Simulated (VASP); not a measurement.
Method: PBE GGA, VASP's PBE PAW potentials (set 64) (plane waves; VASP).

VASP ran on this input.

### INCAR
```
SYSTEM=HfS2
PREC=Accurate; ENCUT=480; LREAL=F
LASPH=T
EDIFF=1E-6; NELM=100; ALGO=Normal
LMAXMIX=6
ISMEAR=0; SIGMA=0.05
GGA=PE
IBRION=2; NSW=60; ISIF=3
EDIFFG=-0.02
LWAVE=F; LCHARG=F
```

**KPOINTS**
```
Automatic mesh
0
Gamma
6 6 3
0 0 0
```

**POSCAR**
```
HfS2
1.0
  3.6492972635   0.0000000000   0.0000000000
 -1.8246486318   3.1603841149   0.0000000000
  0.0000000000   0.0000000000   6.7498359244
Hf S
1 2
Cart
  0.0000000000   0.0000000000   6.7498359244
  1.8246504564   1.0534603182   5.3169312767
 -0.0000018247   2.1069237967   1.4329046477
```

POTCAR, in this order: Hf S (PBE.64 set). Program: vasp_std.

Without a dispersion term in the relaxation, distances and binding between the weakly bound layers, chains or molecules are unreliable, and so is what depends on them.

Q: Estimate the energy per atom (σ→0).

A: 
```json
{
  "energy per atom (σ→0)": "-7.651 eV/atom"
}
```

**OSZICAR**
```
...
DAV:   1    -0.229536041387E+02   -0.36523E-03   -0.54346E-03   416   0.507E-01    0.140E-01
DAV:   2    -0.229533687860E+02    0.23535E-03   -0.60195E-04   476   0.161E-01    0.500E-02
DAV:   3    -0.229533495492E+02    0.19237E-04   -0.81835E-05   472   0.578E-02    0.274E-02
DAV:   4    -0.229533427446E+02    0.68046E-05   -0.66341E-06   484   0.188E-02    0.144E-02
DAV:   5    -0.229533413645E+02    0.13801E-05   -0.72538E-07   264   0.659E-03    0.790E-03
DAV:   6    -0.229533403024E+02    0.10621E-05   -0.46372E-07   244   0.496E-03    0.190E-03
DAV:   7    -0.229533402155E+02    0.86935E-07   -0.66202E-08   228   0.224E-03
   5 F= -.22953340E+02 E0= -.22953340E+02  d E =-.555485E-04
```

The structure comes from a computed database's HfS2 entry (P-3m1); how it stands against other phases isn't given here. This run relaxes it. Symmetry was kept, so distortions that lower it aren't found. The start is the result of an earlier pass, so the volume barely changes here and ends at 25.91 Å^3/atom.
